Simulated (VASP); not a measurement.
Level of theory: RPBE GGA, VASP's PBE PAW potentials (set 64) (plane waves; VASP 6.6.1).

A VASP calculation is set up with these files.

**INCAR**
```
ALGO = Normal
EDIFF = 1E-6
EDIFFG = -0.02
ENCUT = 520
GGA = RP
IBRION = 2
ISIF = 3
ISMEAR = 0
LASPH = T
LCHARG = F
LMAXMIX = 4
LREAL = F
LWAVE = F
NELM = 100
NSW = 60
PREC = Accurate
SIGMA = 0.05
SYSTEM = Te
```

### KPOINTS
```
Automatic mesh
0
Gamma
  4 4 4
0 0 0
```

### POSCAR
```
Te
1
    3.1849584130    -5.5165090301    -0.0000000000
    3.1849584130     5.5165090301     0.0000000000
    0.0000000000    -0.0000000000     5.8675214110
Te
3
Direct
  0.0000000007   0.1777565091   0.6666670000
  0.8222434902   0.8222434902   0.0000000000
  0.1777565091   0.0000000007   0.3333330000
```

POTCAR, in this order: Te (PBE.64 set). Program: vasp_std.

What VASP printed:

### OUTCAR
```
 ion  position               nearest neighbor table
   1  0.000  0.178  0.667-   2 2.77   3 2.77
   2  0.822  0.822  0.000-   1 2.77   3 2.77
   3  0.178  0.000  0.333-   2 2.77   1 2.77
  LATTYP: Found a hexagonal cell.
 ALAT       =     6.3699161668
 C/A-ratio  =     0.9211300836
 Subroutine PRICEL returns:
 Original cell was already a primitive cell.
 Subroutine GETGRP returns: Found  6 space group operations
The static configuration has the point symmetry C_2 .
 The point group associated with its full space group is D_3 .
The dynamic configuration has the point symmetry C_2 .
 Subroutine INISYM returns: Found  6 space group operations
 Subroutine IBZKPT returns following result:
 Found     13 irreducible k-points:

 Following reciprocal coordinates:
            Coordinates               Weight
  0.000000  0.000000  0.000000      1.000000
  0.250000  0.000000  0.000000      6.000000
  0.500000  0.000000  0.000000      3.000000
  0.250000  0.250000  0.000000      6.000000
  0.000000  0.000000  0.250000      2.000000
  0.250000  0.000000  0.250000      6.000000
  0.000000  0.250000  0.250000      6.000000
  0.500000  0.000000  0.250000      6.000000
  0.250000  0.250000  0.250000     12.000000
  0.000000  0.000000  0.500000      1.000000
  0.250000  0.000000  0.500000      6.000000
  0.500000  0.000000  0.500000      3.000000
  0.250000  0.250000  0.500000      6.000000
   k-points           NKPTS =     13   k-points in BZ     NKDIM =     13   number of bands    NBANDS=     13
   number of dos      NEDOS =    301   number of ions     NIONS =      3
   total plane-waves  NPLWV = 110592
   dimension x,y,z NGX =    48 NGY =   48 NGZ =   48
   dimension x,y,z NGXF=    96 NGYF=   96 NGZF=   96
   ions per type =               3
   PREC   = accura    normal or accurate (medium, high low for compatibility)
   ISTART =      0    job   : 0-new  1-cont  2-samecut
...
```

File OSZICAR:
```
       N       E                     dE             d eps       ncg     rms          rms(c)
DAV:   1     0.891180682484E+02    0.89118E+02   -0.57452E+03   338   0.101E+03
DAV:   2    -0.489870040610E+00   -0.89608E+02   -0.86510E+02   467   0.149E+02
DAV:   3    -0.833575973246E+01   -0.78459E+01   -0.78083E+01   388   0.500E+01
DAV:   4    -0.854921479659E+01   -0.21346E+00   -0.21335E+00   508   0.101E+01
DAV:   5    -0.855118627793E+01   -0.19715E-02   -0.19715E-02   450   0.108E+00    0.885E+00
DAV:   6    -0.849641897441E+01    0.54767E-01   -0.40529E-02   408   0.126E+00    0.573E+00
DAV:   7    -0.847636642651E+01    0.20053E-01   -0.10418E-01   373   0.204E+00    0.409E-01
DAV:   8    -0.847584595164E+01    0.52047E-03   -0.89601E-03   383   0.623E-01    0.165E-01
DAV:   9    -0.847621740005E+01   -0.37145E-03   -0.68152E-04   388   0.214E-01    0.542E-02
DAV:  10    -0.847634388698E+01   -0.12649E-03   -0.24574E-04   348   0.141E-01    0.186E-02
DAV:  11    -0.847636038507E+01   -0.16498E-04   -0.52284E-05   393   0.686E-02    0.107E-02
DAV:  12    -0.847636117070E+01   -0.78563E-06   -0.49583E-06   388   0.231E-02
   1 F= -.84763612E+01 E0= -.84763612E+01  d E =-.847636E+01
       N       E                     dE             d eps       ncg     rms          rms(c)
DAV:   1    -0.848216886729E+01   -0.58085E-02   -0.12563E-01   338   0.186E+00    0.381E-01
DAV:   2    -0.848072613029E+01    0.14427E-02   -0.37500E-03   403   0.394E-01    0.147E-01
DAV:   3    -0.848033827666E+01    0.38785E-03   -0.71925E-04   413   0.158E-01    0.111E-01
DAV:   4    -0.848024009819E+01    0.98178E-04   -0.38675E-04   403   0.113E-01    0.283E-02
DAV:   5    -0.848025068990E+01   -0.10592E-04   -0.49514E-05   378   0.440E-02    0.263E-02
DAV:   6    -0.848025204430E+01   -0.13544E-05   -0.19364E-06   284   0.118E-02    0.166E-02
DAV:   7    -0.848025254881E+01   -0.50452E-06   -0.30781E-06   338   0.153E-02
   2 F= -.84802525E+01 E0= -.84802525E+01  d E =-.389138E-02
       N       E                     dE             d eps       ncg     rms          rms(c)
DAV:   1    -0.849031491685E+01   -0.10063E-01   -0.46547E-01   338   0.358E+00    0.718E-01
DAV:   2    -0.848498687427E+01    0.53280E-02   -0.13797E-02   403   0.757E-01    0.284E-01
DAV:   3    -0.848353815204E+01    0.14487E-02   -0.26889E-03   423   0.305E-01    0.211E-01
DAV:   4    -0.848317899421E+01    0.35916E-03   -0.14098E-03   398   0.215E-01    0.518E-02
DAV:   5    -0.848321924742E+01   -0.40253E-04   -0.17849E-04   378   0.838E-02    0.501E-02
DAV:   6    -0.848322558713E+01   -0.63397E-05   -0.89341E-06   457   0.229E-02    0.340E-02
DAV:   7    -0.848322833522E+01   -0.27481E-05   -0.83137E-06   348   0.236E-02    0.239E-03
DAV:   8    -0.848322845688E+01   -0.12166E-06   -0.33711E-07   274   0.477E-03
   3 F= -.84832285E+01 E0= -.84832285E+01  d E =-.686729E-02
       N       E                     dE             d eps       ncg     rms          rms(c)
DAV:   1    -0.848431193792E+01   -0.10836E-02   -0.28001E-02   338   0.837E-01    0.173E-01
DAV:   2    -0.848352052101E+01    0.79142E-03   -0.11941E-03   348   0.207E-01    0.942E-02
DAV:   3    -0.848312432964E+01    0.39619E-03   -0.10903E-03   348   0.151E-01    0.667E-02
DAV:   4    -0.848312281130E+01    0.15183E-05   -0.20480E-05   413   0.305E-02    0.652E-02
DAV:   5    -0.848311949581E+01    0.33155E-05   -0.26549E-06   315   0.153E-02    0.324E-02
DAV:   6    -0.848311704134E+01    0.24545E-05   -0.59764E-06   338   0.218E-02    0.101E-02
DAV:   7    -0.848311584431E+01    0.11970E-05   -0.32087E-07   319   0.504E-03    0.328E-03
DAV:   8    -0.848311554884E+01    0.29546E-06   -0.57849E-08   184   0.293E-03
   4 F= -.84831155E+01 E0= -.84831155E+01  d E =0.112908E-03
       N       E                     dE             d eps       ncg     rms          rms(c)
DAV:   1    -0.848374017212E+01   -0.62433E-03   -0.10108E-02   338   0.504E-01    0.104E-01
DAV:   2    -0.848345860155E+01    0.28157E-03   -0.42992E-04   348   0.124E-01    0.563E-02
DAV:   3    -0.848332742582E+01    0.13118E-03   -0.39291E-04   348   0.903E-02    0.397E-02
DAV:   4    -0.848332723418E+01    0.19164E-06   -0.72973E-06   403   0.182E-02
   5 F= -.84833272E+01 E0= -.84833272E+01  d E =-.987773E-04
```

**OUTCAR**
```
------------------------ aborting loop because EDIFF is reached ----------------------------------------
  FORCE on cell =-STRESS in cart. coord.  units (eV):
  Direction    XX          YY          ZZ          XY          YZ          ZX
  --------------------------------------------------------------------------------------
  Total        0.0053126      0.0053126     -0.0089335     -0.0000000      0.0000000      0.0000000
  in kB        0.0414376      0.0414376     -0.0696804     -0.0000000      0.0000000      0.0000000
  external PRESSURE =       0.0043982 kB  Pullay stress =       0.0000000 kB
  volume of cell :      205.41
      direct lattice vectors                 reciprocal lattice vectors
     3.210800763 -5.561269275 -0.000000000     0.155724393 -0.089907533 -0.000000000
     3.210800763  5.561269275  0.000000000     0.155724393  0.089907533  0.000000000
     0.000000000 -0.000000000  5.751826994    -0.000000000 -0.000000000  0.173857802
 POSITION                                       TOTAL-FORCE (eV/Angst)
 -----------------------------------------------------------------------------------
      0.57669      0.99885      3.83455        -0.003012     -0.005216     -0.000000
      5.26823     -0.00000      0.00000         0.006023     -0.000000     -0.000000
      0.57669     -0.99885      1.91727        -0.003012      0.005216      0.000000
 -----------------------------------------------------------------------------------
    total drift:                               -0.000020     -0.000469      0.000001
  FREE ENERGIE OF THE ION-ELECTRON SYSTEM (eV)
  ---------------------------------------------------
  free  energy   TOTEN  =        -8.4833272342 eV

  energy  without entropy=       -8.4833272342  energy(sigma->0) =       -8.48332723

 reached required accuracy - stopping structural energy minimisation
```
(Selected blocks of OUTCAR.)

CONTCAR:
```
Te
   1.00000000000000
     3.2108007633340794   -5.5612692753145989   -0.0000000000000000
     3.2108007633340794    5.5612692753145989    0.0000000000000000
     0.0000000000000000   -0.0000000000000000    5.7518269936532755
  Te
     3
Direct
     0.0000000006996219    0.1796081565642061    0.6666669999999968
     0.8203918427361722    0.8203918427361722    0.0000000000000000
     0.1796081565642061    0.0000000006996219    0.3333330000000032
```

**OUTCAR**
```
 val. band max:       -0.1305891232   @ k =   0.5000   0.0000   0.5000

 cond. band min:       1.4259286549   @ k =   0.2500   0.2500   0.5000


 Fermi energy:         0.0907348075

 k-point     1 :       0.0000    0.0000    0.0000
  band No.  band energies     occupation
      1     -12.2117      2.00000
      2      -9.4332      2.00000
      3      -9.4332      2.00000
      4      -3.0525      2.00000
      5      -3.0525      2.00000
      6      -2.1585      2.00000
      7      -1.3436      2.00000
      8      -1.3436      2.00000
      9      -0.1991      2.00000
     10       2.1755      0.00000
     11       2.1755      0.00000
     12       2.5107      0.00000
     13       4.3941      0.00000

 k-point     2 :       0.2500    0.0000    0.0000
  band No.  band energies     occupation
      1     -12.1999      2.00000
      2      -9.4534      2.00000
      3      -9.4363      2.00000
      4      -3.1076      2.00000
      5      -3.0892      2.00000
      6      -2.0660      2.00000
      7      -1.3850      2.00000
      8      -1.3507      2.00000
      9      -0.2485      2.00000
     10       2.1740      0.00000
     11       2.2092      0.00000
     12       2.6851      0.00000
     13       4.7937      0.00000

 k-point     3 :       0.5000    0.0000    0.0000
  band No.  band energies     occupation
      1     -12.1879      2.00000
      2      -9.4739      2.00000
      3      -9.4394      2.00000
      4      -3.1547      2.00000
      5      -3.1222      2.00000
      6      -1.9406      2.00000
      7      -1.4696      2.00000
      8      -1.3793      2.00000
      9      -0.2962      2.00000
     10       2.1807      0.00000
     11       2.3234      0.00000
     12       2.8721      0.00000
     13       5.5408      0.00000

 k-point     4 :       0.2500    0.2500    0.0000
  band No.  band energies     occupation
      1     -12.1879      2.00000
      2      -9.4652      2.00000
      3      -9.4481      2.00000
...
```

Unless said otherwise, spin-orbit coupling is left out, though it shifts the bands of the heavy elements here.

The compound is Te, set up in the trigonal structure of helical chains. The chains have drifted far apart (a = 6.42 Å), so the volume and the gap are those of nearly separate chains and both are far larger than in real bulk tellurium. No dispersion correction was used, and a denser minimum wasn't ruled out. This run relaxes it. Symmetry was kept, so distortions that lower it aren't found. The start is the result of an earlier pass.
